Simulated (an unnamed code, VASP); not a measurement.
# RuBr2 (2H RuBr2 monolayer): VASP beside the unnamed code, part 2 of 2

One calculation is typed for both programs; each brings its own data sets. How far apart do they land? Of the first pair: The structure shown is the end of the unnamed-code relaxation below.

VASP 6.6.1 and the unnamed code.

So far: The starting structure; the unnamed code: relaxation, PBE, DFT+U.

## 3. VASP: single point, PBE, DFT+U, cell relaxed in part, pair 1

Level of this step: VASP Kohn-Sham DFT of a periodic cell, PBE, DFT+U (Ru d 1 eV), VASP PAW PBE potentials, recommended, spin-polarised from a ferromagnetic start (one magnetic atom a cell); plane waves and PAW (Ru_pv, Br) (VASP).

The same cell, functional, mesh and smearing now go to VASP, with its own data sets.

Lines of VASP's logs that name or quote its potential files are left out.

Input file INCAR:

```
SYSTEM = RuBr2
PREC = Accurate
ENCUT = 520
EDIFF = 1E-7
ISMEAR = -1
SIGMA = 0.05
LREAL = .False.
LASPH = .True.
NELM = 150
ALGO = Normal
ISIF = 2
LWAVE = .False.
LCHARG = .False.
ISPIN = 2
MAGMOM = 2 0 0
LORBIT = 11
LMAXMIX = 4
LDAU = .True.
LDAUTYPE = 2
LDAUL = 2 -1
LDAUU = 1 0
LDAUJ = 0 0
LDAUPRINT = 1
GGA = PE
NBANDS = 25
```

Input file POSCAR:

```
RuBr2
1.0
    3.6592614975      0.0000000000      0.0000000000
   -1.8296307488      3.1690134160      0.0000000000
    0.0000000000      0.0000000000     16.4500000000
Ru Br
1 2
Direct
    0.0000000000      0.0000000000      0.5000000000
    0.3333333333      0.6666666667      0.6056761060
    0.3333333333      0.6666666667      0.3943238940
```

Input file KPOINTS:

```
regular mesh
0
Gamma
  6 6 1
  0 0 0
```

PAW data sets: Ru_pv and Br (PBE family, release 64).

Run with:

```bash
> mpirun -np 1 vasp_std > vasp.out
```

Numbers of over 12 decimals in the logs are rounded to 6 here.

The log of the run:

```text
[banner, memory and clock lines left out]
POSCAR found type information on POSCAR RuBr
 POSCAR found :  2 types and       3 ions
 LDA part: xc-table for (Slater+PW92), standard interpolation
 POSCAR, INCAR and KPOINTS ok, starting setup
 FFT: planning ... GRIDC
 FFT: planning ... GRID_SOFT
 FFT: planning ... GRID
 WAVECAR not read
 entering main loop
N       E                     dE             d eps       ncg     rms          rms(c)
DAV:   1     0.175567709597E+03    0.17557E+03   -0.13334E+04   852   0.896E+02
DAV:   2     0.375387716920E+01   -0.17181E+03   -0.16429E+03   874   0.206E+02
DAV:   3    -0.103109987108E+02   -0.14065E+02   -0.13750E+02   880   0.519E+01
DAV:   4    -0.105652959974E+02   -0.25430E+00   -0.25411E+00   832   0.773E+00
DAV:   5    -0.105720735158E+02   -0.67775E-02   -0.67765E-02  1087   0.112E+00    0.123E+01
DAV:   6    -0.103821786155E+02    0.18989E+00   -0.38573E+00   782   0.129E+01    0.969E+00
DAV:   7    -0.100815332882E+02    0.30065E+00   -0.46401E-01   742   0.404E+00    0.570E+00
DAV:   8    -0.996306011729E+01    0.11847E+00   -0.13966E-01   816   0.190E+00    0.238E+00
DAV:   9    -0.102861253432E+02   -0.32307E+00   -0.81807E-02   779   0.163E+00    0.946E-01
DAV:  10    -0.104660308101E+02   -0.17991E+00   -0.38343E-02   784   0.766E-01    0.685E-01
DAV:  11    -0.106812704857E+02   -0.21524E+00   -0.56616E-02   744   0.783E-01    0.450E-01
DAV:  12    -0.108603822447E+02   -0.17911E+00   -0.74650E-02   762   0.829E-01    0.206E-01
DAV:  13    -0.108814283121E+02   -0.21046E-01   -0.47822E-03   784   0.327E-01    0.104E-01
DAV:  14    -0.108829340298E+02   -0.15057E-02   -0.63332E-04   721   0.124E-01    0.513E-02
[...]
DAV:  19    -0.108850515616E+02   -0.94531E-04   -0.16497E-05   759   0.127E-02    0.277E-03
DAV:  20    -0.108850806292E+02   -0.29068E-04   -0.31024E-06   776   0.601E-03    0.204E-03
DAV:  21    -0.108851007977E+02   -0.20168E-04   -0.23527E-06   760   0.520E-03    0.137E-03
DAV:  22    -0.108851086349E+02   -0.78372E-05   -0.13742E-06   784   0.405E-03    0.883E-04
DAV:  23    -0.108851096766E+02   -0.10417E-05   -0.15693E-07   733   0.235E-03    0.741E-04
DAV:  24    -0.108851113251E+02   -0.16485E-05   -0.53553E-08   644   0.146E-03    0.472E-04
DAV:  25    -0.108851132484E+02   -0.19234E-05   -0.21490E-07   698   0.169E-03    0.246E-04
DAV:  26    -0.108851132781E+02   -0.29668E-07   -0.11650E-08   640   0.796E-04
   1 F= -.10885113E+02 E0= -.10884669E+02  d E =-.888507E-03  mag=     3.9972
```

Hardware: 1 MPI rank of an x86-64 processor (model not recorded), shared host.

Parts of OUTCAR (step 3):

```text
 ion  position               nearest neighbor table
   1  0.000  0.000  0.500-   2 2.74   3 2.74   2 2.74   3 2.74   2 2.74   3 2.74
   2  0.333  0.667  0.606-   1 2.74   1 2.74   1 2.74
   3  0.333  0.667  0.394-   1 2.74   1 2.74   1 2.74

The overall configuration has the point symmetry D_3h.

----------------------------------------------------------------------------------------

  volume of cell :     190.7583

  direct lattice vectors                    reciprocal lattice vectors
     3.659261498  0.000000000  0.000000000     0.273279185  0.157777811  0.000000000
    -1.829630749  3.169013416  0.000000000     0.000000000  0.315555622  0.000000000
     0.000000000  0.000000000 16.450000000     0.000000000  0.000000000  0.060790274

 Following reciprocal coordinates:
            Coordinates               Weight
  0.000000  0.000000  0.000000      1.000000
  0.166667 -0.000000  0.000000      6.000000
  0.333333 -0.000000  0.000000      6.000000
  0.500000 -0.000000  0.000000      3.000000
  0.166667  0.166667  0.000000      6.000000
  0.333333  0.166667  0.000000     12.000000
  0.333333  0.333333  0.000000      2.000000
   k-points           NKPTS =      7   k-points in BZ     NKDIM =      7   number of bands    NBANDS=     25
   number of dos      NEDOS =    301   number of ions     NIONS =      3
   total plane-waves  NPLWV =  98784
   dimension x,y,z NGX =    28 NGY =   28 NGZ =  126
   dimension x,y,z NGXF=    56 NGYF=   56 NGZF=  252
[...]
9      -6.1534      1.00000
     10      -5.7495      1.00000
     11      -5.6371      1.00000
     12      -4.6667      1.00000
     13      -3.8438      1.00000
     14      -3.0442      1.00000
     15      -2.5366      1.00000
     16      -2.1997      0.99938
     17       2.8293      0.00000
     18       2.9932      0.00000
     19       6.0458      0.00000
     20       6.4773      0.00000
     21       6.9282      0.00000
     22       7.0000      0.00000
     23       7.1447      0.00000
     24       7.7192      0.00000
     25       8.0007      0.00000
 Fermi energy:        -1.8301664352

 spin component 2

 k-point     1 :       0.0000    0.0000    0.0000
  band No.  band energies     occupation
      1     -43.3710      1.00000
      2     -43.3710      1.00000
      3     -43.2791      1.00000
      4     -17.2819      1.00000
      5     -16.8651      1.00000
      6      -6.9750      1.00000
      7      -4.4304      1.00000
      8      -4.3886      1.00000
      9      -4.3886      1.00000
     10      -3.8640      1.00000
     11      -3.8640      1.00000
     12      -2.3471      0.99997
     13      -0.9903      0.00000
     14      -0.9903      0.00000
     15      -0.7807      0.00000
     16      -0.7807      0.00000
     17       1.1308      0.00000
     18       3.1488      0.00000
     19       3.3468      0.00000
     20       4.3832      0.00000
     21       4.8925      0.00000
     22       6.7485      0.00000
     23       7.5247      0.00000
     24       7.5891      0.00000
     25       7.5891      0.00000

 k-point     2 :       0.1667   -0.0000    0.0000
  band No.  band energies     occupation
      1     -43.3782      1.00000
      2     -43.3728      1.00000
      3     -43.2780      1.00000
      4     -17.1416      1.00000
      5     -16.7691      1.00000
      6      -6.7298      1.00000
      7      -5.1645      1.00000
      8      -4.7436      1.00000
      9      -4.3243      1.00000
     10      -4.1941      1.00000
     11      -4.1636      1.00000
     12      -2.4824      1.00000
     13      -1.1432      0.00000
     14      -1.0945      0.00000
     15      -0.8437      0.00000
     16      -0.5203      0.00000
     17       2.0907      0.00000
     18       3.7406      0.00000
     19       3.7430      0.00000
     20       5.1917      0.00000
     21       5.4145      0.00000
     22       6.2507      0.00000
     23       7.0167      0.00000
     24       7.8594      0.00000
     25       8.1660      0.00000

 k-point     3 :       0.3333   -0.0000    0.0000
  band No.  band energies     occupation
      1     -43.3926      1.00000
      2     -43.3764      1.00000
      3     -43.2757      1.00000
      4     -16.8391      1.00000
      5     -16.5639      1.00000
      6      -6.4780      1.00000
      7      -6.1335      1.00000
      8      -5.7422      1.00000
      9      -4.6382      1.00000
     10      -4.3995      1.00000
     11      -4.2312      1.00000
     12      -2.6680      1.00000
     13      -1.1721      0.00000
     14      -1.1353      0.00000
     15      -0.4490      0.00000
     16      -0.1494      0.00000
     17       3.0895      0.00000
     18       3.8419      0.00000
     19       4.8359      0.00000
     20       5.1948      0.00000
     21       5.5317      0.00000
     22       6.4364      0.00000
     23       7.2809      0.00000
     24       7.8888      0.00000
     25       8.1442      0.00000

 k-point     4 :       0.5000   -0.0000    0.0000
  band No.  band energies     occupation
      1     -43.3997      1.00000
      2     -43.3782      1.00000
      3     -43.2745      1.00000
      4     -16.6747      1.00000
      5     -16.4535      1.00000
      6      -6.9629      1.00000
      7      -6.2418      1.00000
      8      -5.9369      1.00000
      9      -4.8373      1.00000
     10      -4.4360      1.00000
     11      -4.2056      1.00000
     12      -2.6096      1.00000
     13      -1.1438      0.00000
     14      -1.0995      0.00000
     15      -0.1485      0.00000
     16      -0.0131      0.00000
     17       2.5993      0.00000
     18       3.8008      0.00000
     19       4.9587      0.00000
     20       5.8290      0.00000
     21       6.5669      0.00000
     22       6.8939      0.00000
     23       7.0241      0.00000
     24       7.3385      0.00000
     25       7.6558      0.00000

 k-point     5 :       0.1667    0.1667    0.0000
  band No.  band energies     occupation
      1     -43.3877      1.00000
      2     -43.3768      1.00000
      3     -43.2762      1.00000
      4     -16.9184      1.00000
      5     -16.6171      1.00000
      6      -6.3563      1.00000
      7      -5.9778      1.00000
      8      -5.3539      1.00000
      9      -4.8317      1.00000
     10      -4.4763      1.00000
     11      -4.2014      1.00000
     12      -2.6122      1.00000
     13      -1.2030      0.00000
     14      -1.1264      0.00000
     15      -0.7298      0.00000
     16      -0.1377      0.00000
     17       3.1099      0.00000
     18       4.1978      0.00000
     19       4.5215      0.00000
     20       5.4380      0.00000
     21       5.9079      0.00000
     22       6.6053      0.00000
     23       7.1892      0.00000
     24       7.3378      0.00000
     25       7.5201      0.00000

 k-point     6 :       0.3333    0.1667    0.0000
  band No.  band energies     occupation
      1     -43.3962      1.00000
      2     -43.3818      1.00000
      3     -43.2745      1.00000
      4     -16.6778      1.00000
      5     -16.4540      1.00000
      6      -6.6339      1.00000
      7      -6.0699      1.00000
      8      -5.9556      1.00000
      9      -5.0710      1.00000
     10      -4.8627      1.00000
     11      -4.4235      1.00000
     12      -2.4737      1.00000
     13      -1.3192      0.00004
     14      -0.9058      0.00000
     15      -0.3333      0.00000
     16       0.0106      0.00000
     17       3.0860      0.00000
     18       4.3637      0.00000
     19       5.5904      0.00000
     20       5.6880      0.00000
     21       6.1834      0.00000
     22       6.7065      0.00000
     23       7.3471      0.00000
     24       7.4797      0.00000
     25       7.9203      0.00000

------------------------ aborting loop because EDIFF is reached ----------------------------------------

  FORCE on cell =-STRESS in cart. coord.  units (eV):
  Direction    XX          YY          ZZ          XY          YZ          ZX
  --------------------------------------------------------------------------------------
  augment    65.70474    65.70473    67.40108    -0.00001    -0.00000    -0.00000
  -------------------------------------------------------------------------------------
  Total        0.0279448      0.0279448      0.0584888     -0.0000000      0.0000000      0.0000000
  in kB        0.2347079      0.2347079      0.4912468     -0.0000000      0.0000000      0.0000000
  external PRESSURE =       0.3202208 kB  Pullay stress =       0.0000000 kB

 VOLUME and BASIS-vectors are now :
 -----------------------------------------------------------------------------
  energy-cutoff  :      520.00
  volume of cell :      190.76
      direct lattice vectors                 reciprocal lattice vectors
     3.659261498  0.000000000  0.000000000     0.273279185  0.157777811  0.000000000
    -1.829630749  3.169013416  0.000000000     0.000000000  0.315555622  0.000000000
     0.000000000  0.000000000 16.450000000     0.000000000  0.000000000  0.060790274

 POSITION                                       TOTAL-FORCE (eV/Angst)
 -----------------------------------------------------------------------------------
      0.00000      0.00000      8.22500        -0.000000     -0.000000      0.000000
     -0.00000      2.11268      9.96337         0.000000      0.000000      0.021433
     -0.00000      2.11268      6.48663         0.000000     -0.000000     -0.021433
 -----------------------------------------------------------------------------------
    total drift:                                0.000000     -0.000000     -0.000000

  FREE ENERGIE OF THE ION-ELECTRON SYSTEM (eV)
  ---------------------------------------------------
  free  energy   TOTEN  =       -10.8851132781 eV

  energy  without entropy=      -10.8842247710  energy(sigma->0) =      -10.88466902

 total charge
# of ion       s       p       d       tot
------------------------------------------
    1        0.203   6.117   5.824  12.143
    2        1.620   3.188   0.030   4.838
    3        1.620   3.188   0.030   4.838
--------------------------------------------------
tot          3.443  12.493   5.884  21.819

 magnetization (x)
# of ion       s       p       d       tot
------------------------------------------
    1        0.017   0.016   3.067   3.100
    2        0.019   0.269   0.005   0.293
    3        0.019   0.269   0.005   0.293
--------------------------------------------------
tot          0.056   0.555   3.076   3.686

[... 1 further part left out ...]
```

## 4. Comparison

Known differences besides the potentials themselves: U acts on the PAW sphere in VASP and on atomic orbitals in the unnamed code, so only states and trends compare; the data sets hold 30 valence electrons in the unnamed code (on its default PAW (the set named soft_2) files) and 28 in VASP; the cutoff is 420 eV in the unnamed code and 520 eV in VASP; the unnamed code's pressure holds a Pulay correction, VASP's none; site moments are counted in spheres of each program's own size. Total energies have different zeros and are not compared.

Both answers:

```csv
quantity,unnamed code,VASP,difference
pressure (GPa),0.03,0.03,-0.01
total moment (μB),3.99,4.00,-0.01
moment on Ru1 (μB),2.96,3.10,-0.14
moment on Br2 (μB),0.30,0.29,+0.01
moment on Br3 (μB),0.30,0.29,+0.01
```

The largest component of a force difference here is 24 meV/Å. Where the cell holds vacuum, a pressure given here is an average over it and none of the material.

## 5. The unnamed code: relaxation, PBE, DFT+U

The two programs are compared at the cell with which this relaxation starts, whose forces are those of its first step.

The structure compared here is the start of the unnamed-code relaxation; VASP solves that cell, so the two are compared at the walk's first step.

This is the run of step 2 again, met here at its other cell.

## 6. VASP: single point, PBE, DFT+U, start cell, pair 2

The same cell, functional, mesh and smearing now go to VASP, with its own data sets.

Input file INCAR:

```
PREC = Accurate
ENCUT = 520
EDIFF = 1E-6
ISMEAR = -1
SIGMA = 0.05
LREAL = F
LASPH = T
NELM = 150
ALGO = Normal
ISIF = 2
LWAVE = F
LCHARG = F
ISPIN = 2
MAGMOM = 2 0 0
LORBIT = 11
LMAXMIX = 4
LDAU = T
LDAUTYPE = 2
LDAUL = 2 -1
LDAUU = 1 0
LDAUJ = 0 0
LDAUPRINT = 1
GGA = PE
NBANDS = 25
```

Input file POSCAR:

```
RuBr2
1.0
    3.3888400000      0.0000000000      0.0000000000
   -1.6944200000      2.9348220000      0.0000000000
    0.0000000000      0.0000000000     16.4500000000
Ru Br
1 2
Direct
    0.0000000000      0.0000000000      0.5000000000
    0.3333333300      0.6666666700      0.6047169100
    0.3333333300      0.6666666700      0.3952830900
```

Input file KPOINTS:

```
Automatic mesh
0
Gamma
  6 6 1
```

Run with:

```bash
> mpirun -np 1 vasp_std > vasp.out
```

The log of the run:

```text
[... set-up lines as in an earlier step ...]
 entering main loop
N       E                     dE             d eps       ncg     rms          rms(c)
DAV:   1     0.177125136229E+03    0.17713E+03   -0.13695E+04   828   0.907E+02
DAV:   2     0.310246308497E+01   -0.17402E+03   -0.16610E+03   864   0.214E+02
DAV:   3    -0.100983459948E+02   -0.13201E+02   -0.12963E+02   891   0.525E+01
DAV:   4    -0.103359371131E+02   -0.23759E+00   -0.23737E+00   824   0.770E+00
[...]
DAV:  24    -0.104913910718E+02   -0.36213E-05   -0.24617E-07   676   0.167E-03    0.109E-03
DAV:  25    -0.104913935478E+02   -0.24760E-05   -0.14181E-07   626   0.112E-03    0.784E-04
DAV:  26    -0.104913940376E+02   -0.48985E-06   -0.37838E-08   603   0.715E-04
   1 F= -.10491394E+02 E0= -.10488779E+02  d E =-.522937E-02  mag=     3.9763
```

From OUTCAR (step 6):

```text
 POSITION                                       TOTAL-FORCE (eV/Angst)
 -----------------------------------------------------------------------------------
      0.00000      0.00000      8.22500        -0.000000     -0.000000      0.000000
     -0.00000      1.95655      9.94759         0.000000      0.000000      1.206880
     -0.00000      1.95655      6.50241         0.000000      0.000000     -1.206880
 -----------------------------------------------------------------------------------
    total drift:                                0.000020     -0.000005      0.000000

  FREE ENERGIE OF THE ION-ELECTRON SYSTEM (eV)
  ---------------------------------------------------
  free  energy   TOTEN  =       -10.4913940376 eV

  energy  without entropy=      -10.4861646630  energy(sigma->0) =      -10.48877935

 magnetization (x)
# of ion       s       p       d       tot
------------------------------------------
    1        0.014   0.016   2.928   2.958
    2        0.024   0.311   0.009   0.345
    3        0.024   0.311   0.009   0.345
--------------------------------------------------
tot          0.063   0.637   2.947   3.647
```

## 7. Side by side

What differs besides the data sets and the points named for the pairs above, as far as they apply: the data sets hold 30 valence electrons in the unnamed code (on its default PAW (the set named soft_2) files) and 28 in VASP. Total energies have different zeros and are not compared.

Forces (eV/Å; atoms numbered as in POSCAR):

```csv
atom,"unnamed code x, y, z","VASP x, y, z"
Ru1,"0.000, 0.000, 0.000","0.000, 0.000, 0.000"
Br2,"0.000, 0.000, 1.151","0.000, 0.000, 1.207"
Br3,"0.000, 0.000, -1.151","0.000, 0.000, -1.207"
```

The forces differ by 26 meV/Å r.m.s., which is 4.6 % of the r.m.s. force of 0.569 eV/Å (both taken over all components). Moments aren't recorded for both runs of this pair, so they may hold unlike magnetic states. Where the cell holds vacuum, a pressure given here is an average over it and none of the material.

## 8. Summary of results

```
difference in total moment (single point, PBE, DFT+U, cell relaxed in part, pair 1) : -0.0100 μB
r.m.s. force difference (single point, PBE, DFT+U, cell relaxed in part, pair 1)    : 12 meV/Å
r.m.s. force difference (single point, PBE, DFT+U, start cell, pair 2)              : 4.6 % of the r.m.s. force
```

The r.m.s. force difference is 4.6 % of the r.m.s. force (single point, PBE, DFT+U, start cell, pair 2). The data sets hold unlike numbers of valence electrons (30 in the unnamed code and 28 in VASP), so part of the differences may come from the potentials. What causes the difference of the single point, PBE, DFT+U, start cell, pair 2 pair stays open here. How closely two codes agree says nothing of how well the functional describes the real material.

[Lines on the potential files, build, host, timing and source positions are cut from VASP's logs without a mark.]

[Logs are printed without paths, hosts, clocks, repeated set-up lines and the standing remarks that a program may print on its own settings, such as how far it seeks lower states.]

[Hosts, paths, dates, database ids (printed as entryN), source tags and the programs' standing remarks are cut or masked in the printed files.]

[VASP runs that did not converge can be left out without a line of their own.]
